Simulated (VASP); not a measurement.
Method: PBEsol GGA, VASP's PBE PAW potentials (set 64) (plane waves; VASP).

The input files of a VASP run:

**KPOINTS**
```
Automatic mesh
0
Gamma
8 8 5
0 0 0
```

INCAR:
```
! general
SYSTEM   =  GaN
PREC     =  Accurate
ENCUT    =  620
LREAL    =  .FALSE.
LASPH    =  .TRUE.

! electronic loop
EDIFF    =  1E-6
NELM     =  100
ALGO     =  Normal
LMAXMIX  =  4

! smearing
ISMEAR   =  0
SIGMA    =  0.05

! functional
GGA      =  PS

! ions
IBRION   =  2
NSW      =  40
ISIF     =  3
EDIFFG   =  -0.02
PSTRESS  =  50

! output
LWAVE    =  .FALSE.
LCHARG   =  .FALSE.
```

**POSCAR**
```
GaN
1
    3.1532552621    -0.0000000000     0.0000000000
   -1.5766276310     2.7307995639     0.0000000000
    0.0000000000     0.0000000000     5.1410860039
Ga N
2 2
Direct
  0.3333330000   0.6666670000   0.9993099380
  0.6666670000   0.3333330000   0.4993099380
  0.3333330000   0.6666670000   0.3756900620
  0.6666670000   0.3333330000   0.8756900620
```

POTCAR, in this order: Ga_d N (PBE.64 set). Program: vasp_std.

### Question
Predict the energy per atom (σ→0), without the pV term.

### Answer

```
Property                               Result
---------------------  ----------------------
energy per atom (σ→0)  -633.3 kJ/mol of atoms
```

### OSZICAR
```
...
DAV:   8    -0.262797731904E+02    0.22330E-01   -0.31292E-01  2296   0.895E+00    0.955E-01
DAV:   9    -0.262534116083E+02    0.26362E-01   -0.12574E-01  2358   0.624E+00    0.280E-01
DAV:  10    -0.262542982805E+02   -0.88667E-03   -0.66429E-03  1534   0.899E-01    0.113E-01
DAV:  11    -0.262542341852E+02    0.64095E-04   -0.80235E-04  2094   0.575E-01    0.158E-02
DAV:  12    -0.262542412395E+02   -0.70544E-05   -0.12576E-04  1490   0.907E-02    0.103E-02
DAV:  13    -0.262542405853E+02    0.65417E-06   -0.10139E-05  1824   0.694E-02    0.426E-03
DAV:  14    -0.262542405595E+02    0.25791E-07   -0.20215E-06  1264   0.150E-02
   1 F= -.24872701E+02 E0= -.24872701E+02  d E =-.248727E+02
```

The structure was generated: GaN was put into the wurtzite type (P6_3mc), its stable phase at ambient conditions. It was relaxed first under an external pressure of 5 GPa. With PSTRESS set, F and E0 in the last line of OSZICAR include the pV term, so they are enthalpies; the energies in the DAV lines don't include it.
